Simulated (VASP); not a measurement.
OSZICAR of a VASP run on Si₂H₆:

File OSZICAR:
```
       N       E                     dE             d eps       ncg     rms          rms(c)
DAV:   1     0.106100304256E+03    0.10610E+03   -0.24382E+03    24   0.545E+02
DAV:   2    -0.263296964938E+00   -0.10636E+03   -0.10347E+03    36   0.123E+02
DAV:   3    -0.303467489913E+02   -0.30083E+02   -0.30042E+02    32   0.740E+01
DAV:   4    -0.331119184144E+02   -0.27652E+01   -0.27514E+01    32   0.298E+01
DAV:   5    -0.331975496899E+02   -0.85631E-01   -0.85570E-01    40   0.527E+00    0.983E+00
DAV:   6    -0.317658940005E+02    0.14317E+01   -0.74484E-01    36   0.464E+00    0.558E+00
DAV:   7    -0.309572736726E+02    0.80862E+00   -0.17002E+00    36   0.690E+00    0.719E-01
DAV:   8    -0.309465882735E+02    0.10685E-01   -0.50473E-02    36   0.145E+00    0.317E-01
DAV:   9    -0.309402452384E+02    0.63430E-02   -0.67752E-03    40   0.408E-01    0.162E-01
DAV:  10    -0.309378653188E+02    0.23799E-02   -0.22617E-03    28   0.263E-01    0.762E-02
DAV:  11    -0.309368206529E+02    0.10447E-02   -0.20013E-03    24   0.222E-01    0.644E-02
DAV:  12    -0.309413340296E+02   -0.45134E-02   -0.17411E-03    28   0.172E-01    0.279E-02
DAV:  13    -0.309465041817E+02   -0.51702E-02   -0.10623E-03    40   0.157E-01    0.203E-02
DAV:  14    -0.309477856624E+02   -0.12815E-02   -0.14112E-04    40   0.590E-02    0.102E-02
DAV:  15    -0.309485377655E+02   -0.75210E-03   -0.84039E-05    28   0.382E-02    0.888E-03
DAV:  16    -0.309487355930E+02   -0.19783E-03   -0.27107E-05    28   0.229E-02    0.286E-03
DAV:  17    -0.309488925380E+02   -0.15694E-03   -0.75405E-06    32   0.137E-02    0.262E-03
DAV:  18    -0.309489041944E+02   -0.11656E-04   -0.54450E-07    40   0.380E-03    0.129E-03
DAV:  19    -0.309489238124E+02   -0.19618E-04   -0.65233E-07    24   0.354E-03    0.909E-04
DAV:  20    -0.309489275732E+02   -0.37608E-05   -0.11029E-07    32   0.171E-03
   1 F= -.30948928E+02 E0= -.30948928E+02  d E =-.309489E+02
       N       E                     dE             d eps       ncg     rms          rms(c)
DAV:   1    -0.309523788366E+02   -0.34550E-02   -0.11168E-01    28   0.271E+00    0.138E-01
DAV:   2    -0.309521621531E+02    0.21668E-03   -0.94720E-04    36   0.216E-01    0.714E-02
DAV:   3    -0.309520472763E+02    0.11488E-03   -0.38622E-04    36   0.824E-02    0.219E-02
DAV:   4    -0.309520500474E+02   -0.27711E-05   -0.74898E-06    32   0.142E-02
   2 F= -.30952050E+02 E0= -.30952050E+02  d E =-.312247E-02
       N       E                     dE             d eps       ncg     rms          rms(c)
DAV:   1    -0.309520878444E+02   -0.40568E-04   -0.95953E-04    32   0.247E-01    0.114E-02
DAV:   2    -0.309520873073E+02    0.53714E-06   -0.76959E-06    32   0.200E-02    0.545E-03
DAV:   3    -0.309520889948E+02   -0.16875E-05   -0.28399E-06    28   0.748E-03    0.157E-03
DAV:   4    -0.309520910028E+02   -0.20080E-05   -0.17691E-07    40   0.208E-03
   3 F= -.30952091E+02 E0= -.30952091E+02  d E =-.316343E-02
       N       E                     dE             d eps       ncg     rms          rms(c)
DAV:   1    -0.309527603894E+02   -0.67139E-03   -0.25348E-02    24   0.114E+00    0.755E-02
DAV:   2    -0.309528686911E+02   -0.10830E-03   -0.12846E-03    32   0.255E-01    0.367E-02
DAV:   3    -0.309528643462E+02    0.43449E-05   -0.65414E-05    40   0.571E-02    0.177E-02
DAV:   4    -0.309528685717E+02   -0.42255E-05   -0.11174E-05    36   0.214E-02
   4 F= -.30952869E+02 E0= -.30952869E+02  d E =-.777569E-03
```

**Question.** Which electronic solver shows in the log?

**Answer.** It is blocked Davidson (ALGO = Normal, or the opening steps of other solvers). The INCAR had ALGO = Normal.

**Question.** Can the final energy be trusted as converged?

**Answer.** The calculation finished and met its thresholds. It stopped with EDIFF = 1E-5, NELM = 100, NSW = 70 and EDIFFG = -0.03 after 4 ionic steps (PBE GGA, plane waves, VASP's PBE PAW potentials (set 64)).

The cell is a molecule in a box.
